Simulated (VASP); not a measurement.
Calculation: PBE GGA, VASP's PBE PAW potentials (set 64) (plane waves; VASP 6.6.1).

VASP ran on this input.

File POSCAR:
```
Li3Bi
1
    0.0000000000     3.3499787876     3.3499787876
    3.3499787876    -0.0000000000     3.3499787876
    3.3499787876     3.3499787876    -0.0000000000
Li Bi
3 1
Direct
  0.7500000000   0.7500000000   0.7500000000
  0.2500000000   0.2500000000   0.2500000000
  0.5000000000   0.5000000000   0.5000000000
  0.0000000000   1.0000000000   1.0000000000
```

### KPOINTS
```
k-points along high-symmetry lines
15
Line-mode
Reciprocal
  0.000000   0.000000   0.000000 ! GAMMA
  0.500000   0.000000   0.500000 ! X

  0.500000   0.000000   0.500000 ! X
  0.625000   0.250000   0.625000 ! U

  0.375000   0.375000   0.750000 ! K
  0.000000   0.000000   0.000000 ! GAMMA

  0.000000   0.000000   0.000000 ! GAMMA
  0.500000   0.500000   0.500000 ! L

  0.500000   0.500000   0.500000 ! L
  0.500000   0.250000   0.750000 ! W

  0.500000   0.250000   0.750000 ! W
  0.500000   0.000000   0.500000 ! X
```

INCAR:
```
ALGO = Normal
EDIFF = 1E-6
ENCUT = 500
GGA = PE
ICHARG = 11
ISMEAR = 0
LASPH = .TRUE.
LCHARG = .FALSE.
LMAXMIX = 4
LREAL = .FALSE.
LWAVE = .FALSE.
NELM = 100
PREC = Accurate
SIGMA = 0.05
SYSTEM = Li3Bi
```

POTCAR, in this order: Li_sv Bi_d (PBE.64 set). Program: vasp_std. Read from the step before: CHGCAR.

Output of the run:

OUTCAR:
```
 ion  position               nearest neighbor table
   1  0.750  0.750  0.750-   4 2.90   4 2.90   4 2.90   4 2.90
   2  0.250  0.250  0.250-   4 2.90   4 2.90   4 2.90   4 2.90
   3  0.500  0.500  0.500-
   4  0.000  0.000  0.000-   1 2.90   1 2.90   1 2.90   1 2.90   2 2.90   2 2.90   2 2.90   2 2.90
  LATTYP: Found a face centered cubic cell.
 ALAT       =     6.6999575752
 Subroutine PRICEL returns:
 Original cell was already a primitive cell.
 Subroutine GETGRP returns: Found 48 space group operations
The static configuration has the point symmetry O_h .
The dynamic configuration has the point symmetry O_h .
 Subroutine INISYM returns: Found 48 space group operations
   k-points           NKPTS =     90   k-points in BZ     NKDIM =     90   number of bands    NBANDS=     16
   number of dos      NEDOS =    301   number of ions     NIONS =      4
   total plane-waves  NPLWV =  46656
   dimension x,y,z NGX =    36 NGY =   36 NGZ =   36
   dimension x,y,z NGXF=    72 NGYF=   72 NGZF=   72
   ions per type =               3   1
   PREC   = accura    normal or accurate (medium, high low for compatibility)
   ISTART =      0    job   : 0-new  1-cont  2-samecut
   ICHARG =     11    charge: 1-file 2-atom 10-const
   ISPIN  =      1    spin polarized calculation?
   LNONCOLLINEAR =      F non collinear calculations
   LSORBIT =      F    spin-orbit coupling
   INIWAV =      1    electr: 0-lowe 1-rand  2-diag
   ENCUT  =  500.0 eV  36.75 Ry    6.06 a.u.   8.64  8.64  8.64*2*pi/ulx,y,z
   NELM   =    100;   NELMIN=  2; NELMDL= -5     # of ELM steps
   EDIFF  = 0.1E-05   stopping-criterion for ELM
   LREAL  =      F    real-space projection
   NLSPLINE    = F    spline interpolate recip. space projectors
   LMAXMIX     =    4 max onsite mixed and CHGCAR
   VOSKOWN=      0    Vosko Wilk Nusair interpolation
   EDIFFG = 0.1E-04   stopping-criterion for IOM
   NSW    =      0    number of steps for IOM
   NBLOCK =      1;   KBLOCK =      1    inner block; outer block
   IBRION =     -1    ionic relax: 0-MD 1-quasi-New 2-CG
   NFREE  =      0    steps in history (QN), initial steepest desc. (CG)
   ISIF   =      2    stress and relaxation
   ISYM   =      2    0-nonsym 1-usesym 2-fastsym
   TEIN   =    0.0    initial temperature
   TEBEG  =    0.0;   TEEND  =   0.0 temperature during run
   SMASS  =  -3.00    Nose mass-parameter (am)
   PSTRESS=    0.0 pullay stress
   NELECT =      24.0000    total number of electrons
   EFERMI =   0.00;   METHOD = LEGACY
   ISMEAR =     0;   SIGMA  =   0.05  broadening in eV -4-tet -1-fermi 0-gaus
   IALGO  =     38    algorithm
   LDIAG  =      T    sub-space diagonalisation (order eigenvalues)
   IMIX   =      4    mixing-type and parameters
     AMIX     =   0.40;   BMIX     =  1.00
     AMIX_MAG =   1.60;   BMIX_MAG =  1.00
     AMIN     =   0.10
   GGA     = PE    functional components
   VOSKOWN =     0    Vosko Wilk Nusair interpolation
   LHFCALC =     F    Hartree Fock is set to
   LHFONE  =     F    Hartree Fock one center treatment
   AEXX    =    0.0000 exact exchange contribution
   IVDW    =     0    specifies the selected vdW correction
   LEPSILON=     F    determine dielectric tensor
   LRPA    =     F    only Hartree local field effects (RPA)
  energy-cutoff  :      500.00
  volume of cell :       75.19
      direct lattice vectors                 reciprocal lattice vectors
     0.000000000  3.349978788  3.349978788    -0.149254676  0.149254676  0.149254676
     3.349978788  0.000000000  3.349978788     0.149254676 -0.149254676  0.149254676
     3.349978788  3.349978788  0.000000000     0.149254676  0.149254676 -0.149254676
 k-point     1 :   0.0000 0.0000 0.0000  plane waves:    1917
 k-point     2 :   0.0357 0.0000 0.0357  plane waves:    1913
 k-point     3 :   0.0714 0.0000 0.0714  plane waves:    1917
 k-point     4 :   0.1071 0.0000 0.1071  plane waves:    1913
 k-point     5 :   0.1429 0.0000 0.1429  plane waves:    1916
 k-point     6 :   0.1786 0.0000 0.1786  plane waves:    1916
 k-point     7 :   0.2143 0.0000 0.2143  plane waves:    1932
 k-point     8 :   0.2500 0.0000 0.2500  plane waves:    1924
...
```

**OSZICAR**
```
       N       E                     dE             d eps       ncg     rms          rms(c)
DAV:   1     0.172331656693E+03    0.17233E+03   -0.12111E+04  2880   0.160E+03
DAV:   2     0.851952628509E+01   -0.16381E+03   -0.16239E+03  3072   0.394E+02
DAV:   3    -0.961398295704E+01   -0.18134E+02   -0.18060E+02  5584   0.104E+02
DAV:   4    -0.107460739880E+02   -0.11321E+01   -0.11313E+01  3944   0.276E+01
DAV:   5    -0.108644092271E+02   -0.11834E+00   -0.11833E+00  4928   0.587E+00
DAV:   6    -0.108659926503E+02   -0.15834E-02   -0.15834E-02  3928   0.944E-01
DAV:   7    -0.108660637421E+02   -0.71092E-04   -0.71092E-04  4840   0.168E-01
DAV:   8    -0.108660649902E+02   -0.12482E-05   -0.12484E-05  4104   0.220E-02
DAV:   9    -0.108660650267E+02   -0.36430E-07   -0.36488E-07  3448   0.438E-03
   1 F= -.10866065E+02 E0= -.10866065E+02  d E =-.173945E-08
```

OUTCAR:
```
 val. band max:        4.1867720689   @ k =   0.0804   0.0804   0.1607

 cond. band min:       4.5613624003   @ k =   0.5000   0.0000   0.5000



 k-point     1 :       0.0000    0.0000    0.0000
  band No.  band energies     occupation
      1     -43.0097      2.00000
      2     -42.2332      2.00000
      3     -42.2267      2.00000
      4     -17.6898      2.00000
      5     -17.6898      2.00000
      6     -17.6898      2.00000
      7     -17.6677      2.00000
      8     -17.6677      2.00000
      9      -6.5336      2.00000
     10       4.1748      2.00000
     11       4.1748      2.00000
     12       4.1748      2.00000
     13       5.1716      0.00000
     14       7.0954      0.00000
     15       7.0954      0.00000
     16       7.0954      0.00000

 k-point     2 :       0.0357    0.0000    0.0357
  band No.  band energies     occupation
      1     -43.0097      2.00000
      2     -42.2332      2.00000
      3     -42.2267      2.00000
      4     -17.6898      2.00000
      5     -17.6897      2.00000
      6     -17.6897      2.00000
      7     -17.6677      2.00000
      8     -17.6676      2.00000
      9      -6.5268      2.00000
     10       4.0163      2.00000
     11       4.1163      2.00000
     12       4.1163      2.00000
     13       5.3483      0.00000
     14       7.0950      0.00000
     15       7.1695      0.00000
     16       7.1695      0.00000

 k-point     3 :       0.0714    0.0000    0.0714
  band No.  band energies     occupation
      1     -43.0097      2.00000
      2     -42.2331      2.00000
      3     -42.2268      2.00000
      4     -17.6898      2.00000
      5     -17.6893      2.00000
      6     -17.6893      2.00000
      7     -17.6678      2.00000
      8     -17.6675      2.00000
      9      -6.5068      2.00000
     10       3.6954      2.00000
     11       3.9589      2.00000
     12       3.9589      2.00000
     13       5.7194      0.00000
     14       7.0939      0.00000
...
```

The density is held fixed in this step, so its total energy and stress have no physical meaning. Unless said otherwise, spin-orbit coupling is left out, though it shifts the bands of the heavy elements here.

The structure comes from a computed database's Li3Bi entry (Fm-3m); how it stands against other phases isn't given here. It was relaxed first.
